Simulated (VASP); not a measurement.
# AlHBrClO: training a force field on the fly

AlHBrClO, molecule in box, 5 atoms in the cell. PBE, machine-learned force field trained on the fly; PAW potentials O, Al, Cl, Br, H (PBE set).

## Input

INCAR.step1:
```
PREC = Normal
ENCUT = 400
EDIFF = 1E-5
LREAL = False
ALGO = Fast
NELMIN = 4
NELM = 100
ISYM = 0
ISMEAR = 0
SIGMA = 0.05
LWAVE = False
LCHARG = False
IBRION = 0
ISIF = 2
TEBEG = 300
POTIM = 0.7
RANDOM_SEED = 872983 0 0
MDALGO = 1
ANDERSEN_PROB = 0.1
NSW = 160
ML_LMLFF = True
ML_MODE = train
ML_CTIFOR = 1E-6
ML_WTSIF = 1E-10
ML_NMDINT = 1
ML_ICRITERIA = 0
```

INCAR.step2:
```
PREC = Normal
ENCUT = 400
EDIFF = 1E-5
LREAL = False
ALGO = Fast
NELMIN = 4
NELM = 100
ISYM = 0
ISMEAR = 0
SIGMA = 0.05
LWAVE = False
LCHARG = False
IBRION = 0
ISIF = 2
TEBEG = 180
POTIM = 0.7
RANDOM_SEED = 462560 0 0
MDALGO = 3
LANGEVIN_GAMMA = 10 10 10 10 10
NSW = 2500
TEEND = 375
ML_LMLFF = True
ML_MODE = train
ML_CTIFOR = 0.02
ML_WTSIF = 1E-10
ML_NMDINT = 2
```

INCAR.step3:
```
PREC = Normal
ENCUT = 400
EDIFF = 1E-5
LREAL = False
ALGO = Fast
NELMIN = 4
NELM = 100
ISYM = 0
ISMEAR = 0
SIGMA = 0.05
LWAVE = False
LCHARG = False
ML_LMLFF = True
ML_MODE = refit
ML_WTSIF = 1E-10
```

INCAR.step4:
```
PREC = Normal
ENCUT = 400
ISYM = 0
ISMEAR = 0
SIGMA = 0.05
LWAVE = False
LCHARG = False
ML_LMLFF = True
ML_MODE = run
NWRITE = 2
IBRION = -1
NSW = 0
```

INCAR.step5:
```
PREC = Normal
ENCUT = 400
EDIFF = 1E-5
LREAL = False
ALGO = Fast
NELMIN = 4
NELM = 100
ISYM = 0
ISMEAR = 0
SIGMA = 0.05
LWAVE = False
LCHARG = False
```

INCAR.step6:
```
PREC = Normal
ENCUT = 400
ISYM = 0
ISMEAR = 0
SIGMA = 0.05
LWAVE = False
LCHARG = False
ML_LMLFF = True
ML_MODE = run
NWRITE = 0
IBRION = 2
NSW = 300
EDIFFG = -2E-4
ISIF = 2
```

INCAR.step9, as INCAR.step6 but for:
```
- IBRION = 2
- NSW = 300
- EDIFFG = -2E-4
- ISIF = 2
+ IBRION = 5
+ NFREE = 2
+ POTIM = 0.01
+ NSW = 1
```

KPOINTS:
```
k-points
0
Gamma
  1 1 1
```

POSCAR.step1:
```
AlHBrClO
1.0
    9.0000000000      0.0000000000      0.0000000000
    0.0000000000     10.0000000000      0.0000000000
    0.0000000000      0.0000000000      9.0000000000
O Al Cl Br H
1 1 1 1 1
Direct
    0.5671666600      0.6158200000      0.5464999900
    0.5279444500      0.4534900000      0.5204333300
    0.6228444500      0.3146900000      0.6624555500
    0.3771555500      0.3859700000      0.3375444500
    0.5273888900      0.6853100000      0.4852888900
```

Commands (each step's output is kept before the next begins):
```
cat potpaw_PBE.64/O/POTCAR potpaw_PBE.64/Al/POTCAR potpaw_PBE.64/Cl/POTCAR potpaw_PBE.64/Br/POTCAR potpaw_PBE.64/H/POTCAR > POTCAR
cp INCAR.step1 INCAR
cp POSCAR.step1 POSCAR
mpirun -np 4 vasp_gam > vasp.out
cp ML_ABN ../ML_AB
cp CONTCAR POSCAR
cp ../ML_AB ML_AB
cp INCAR.step2 INCAR
mpirun -np 4 vasp_gam > vasp.out
cp ML_ABN ../ML_AB
cp CONTCAR POSCAR
cp ../ML_AB ML_AB
cp INCAR.step3 INCAR
mpirun -np 4 vasp_gam > vasp.out
cp ML_FFN ../ML_FF
cp ../ML_FF ML_FF
rm ML_AB
cp INCAR.step4 INCAR
mpirun -np 4 vasp_gam > vasp.out
cp INCAR.step5 INCAR
mpirun -np 4 vasp_gam > vasp.out
cp INCAR.step6 INCAR
cp POSCAR.step1 POSCAR
mpirun -np 4 vasp_gam > vasp.out
cp CONTCAR ../POSCAR.min
cp CONTCAR POSCAR
cp INCAR.step5 INCAR
mpirun -np 4 vasp_gam > vasp.out
cp INCAR.step4 INCAR
mpirun -np 4 vasp_gam > vasp.out
cp INCAR.step9 INCAR
mpirun -np 4 vasp_gam > vasp.out
# HESSEMAT: energy, positions and Cartesian Hessian from this step
cp HESSEMAT ../HESSEMAT
```

## Result

- Force error of the fit (eV/Å): 0.002
- Energy error of the fit (eV/atom): 0.0000
- DFT steps: 799

The training runs are MD at 180 to 375 K, 1.9 ps in all.

Between the last frame of the training run and the structure relaxed on the force field, the force field gives 0.122 eV and DFT 0.118 eV.

ML_LOGFILE.step1:
```
# STATUS This line describes the overall status of each step.
# STATUS
# STATUS nstep ..... MD time step or input structure counter
# STATUS state ..... One-word description of step action
# STATUS             - "accurate"  (1) : Errors are low, force field is used
# STATUS             - "threshold" (2) : Errors exceeded threshold, structure is sampled from ab initio
# STATUS             - "learning"  (3) : Stored configurations are used for training force field
# STATUS             - "critical"  (4) : Errors are high, ab initio sampling and learning is enforced
# STATUS             - "predict"   (5) : Force field is used in prediction mode only, no error checking
# STATUS             - "predfast"  (6) : Prediction mode only, no error checking, no error estimates
# STATUS             - "interval"  (7) : Errors exceeded threshold, but too close to last sampling (ML_NMDINT)
# STATUS is ........ Integer representation of above one-word description (integer in parenthesis)
# STATUS doabin .... Perform ab initio calculation (T/F)
# STATUS iff ....... Force field available (T/F, False after startup hints to possible convergence problems)
[... 34 lines left out ...]
BEEF                  157   8.24171130E-06   6.83025098E-03   3.42109491E-03   1.00000000E-06   6.93641735E-02   3.28432053E-02
BEEF                  158   8.05819671E-06   6.97063642E-03   3.45272869E-03   1.00000000E-06   6.95008929E-02   3.28877155E-02
BEEF                  159   7.93701453E-06   6.97888957E-03   3.44319894E-03   1.00000000E-06   6.92499102E-02   3.27911506E-02
BEEF                  160   7.78569321E-06   6.81951796E-03   3.36399914E-03   1.00000000E-06   6.80861393E-02   3.22813404E-02
ERR                   157   5.21848955E-05   1.14143643E-02   1.06723132E+00
ERR                   158   5.17946129E-05   1.13357226E-02   1.06725589E+00
ERR                   159   5.13863679E-05   1.12763131E-02   1.06795221E+00
ERR                   160   5.11383058E-05   1.12471351E-02   1.07037001E+00
```

ML_LOGFILE.step2:
```
# STATUS This line describes the overall status of each step.
# STATUS
# STATUS nstep ..... MD time step or input structure counter
# STATUS state ..... One-word description of step action
# STATUS             - "accurate"  (1) : Errors are low, force field is used
# STATUS             - "threshold" (2) : Errors exceeded threshold, structure is sampled from ab initio
# STATUS             - "learning"  (3) : Stored configurations are used for training force field
# STATUS             - "critical"  (4) : Errors are high, ab initio sampling and learning is enforced
# STATUS             - "predict"   (5) : Force field is used in prediction mode only, no error checking
# STATUS             - "predfast"  (6) : Prediction mode only, no error checking, no error estimates
# STATUS             - "interval"  (7) : Errors exceeded threshold, but too close to last sampling (ML_NMDINT)
# STATUS is ........ Integer representation of above one-word description (integer in parenthesis)
# STATUS doabin .... Perform ab initio calculation (T/F)
# STATUS iff ....... Force field available (T/F, False after startup hints to possible convergence problems)
[... 34 lines left out ...]
BEEF                 2497   1.07311380E-05   3.47717957E-03   1.69147281E-03   4.13528991E-03   1.99797708E-02   1.18130869E-02
BEEF                 2498   1.05734899E-05   3.35799187E-03   1.62019854E-03   4.13528991E-03   1.99321605E-02   1.16100177E-02
BEEF                 2499   1.05164259E-05   3.36705558E-03   1.60103759E-03   4.13528991E-03   1.99265722E-02   1.15213728E-02
BEEF                 2500   1.05441066E-05   3.47299787E-03   1.62266023E-03   4.09476906E-03   2.00523472E-02   1.15610337E-02
ERR                  2291   8.48261046E-05   8.78617723E-03   1.07130594E+00
ERR                  2359   8.34288033E-05   8.82750293E-03   1.08348942E+00
ERR                  2369   8.28393203E-05   8.86525319E-03   1.07647642E+00
ERR                  2500   8.34618944E-05   8.95527736E-03   1.06230839E+00
```

ML_LOGFILE.step3:
```
# STATUS This line describes the overall status of each step.
# STATUS
# STATUS nstep ..... MD time step or input structure counter
# STATUS state ..... One-word description of step action
# STATUS             - "accurate"  (1) : Errors are low, force field is used
# STATUS             - "threshold" (2) : Errors exceeded threshold, structure is sampled from ab initio
# STATUS             - "learning"  (3) : Stored configurations are used for training force field
# STATUS             - "critical"  (4) : Errors are high, ab initio sampling and learning is enforced
# STATUS             - "predict"   (5) : Force field is used in prediction mode only, no error checking
# STATUS             - "predfast"  (6) : Prediction mode only, no error checking, no error estimates
# STATUS             - "interval"  (7) : Errors exceeded threshold, but too close to last sampling (ML_NMDINT)
# STATUS is ........ Integer representation of above one-word description (integer in parenthesis)
# STATUS doabin .... Perform ab initio calculation (T/F)
# STATUS iff ....... Force field available (T/F, False after startup hints to possible convergence problems)
[... 20 lines left out ...]
# BEEF bee_ave_stress ... Bayesian error estimate of stresses (average) (kB)
# BEEF              nstep       bee_energy    bee_max_force    bee_ave_force        threshold   bee_max_stress   bee_ave_stress
# BEEF                  2                3                4                5                6                7                8
# SPRSC This line shows the results of sparsification regarding the number
# SPRSC of reference structures and local reference configurations.
# SPRSC
STATUS                  0  learning  3      T      F         0         0
STATUS                  1  accurate  1      F      T         1         1
SPRSC                   0       798       798 O        130       130 Al       164       164 Cl       110       110 Br       130       130 H        110       110
ERR                     0   3.39843850E-05   2.45414490E-03   1.11613494E+00
```

Limits: the nuclei move classically.

VASP 6.6.1 took 2862 s on 4 cores (Intel Xeon Platinum 8375C @ 2.90GHz (Ice Lake)), a shared host.
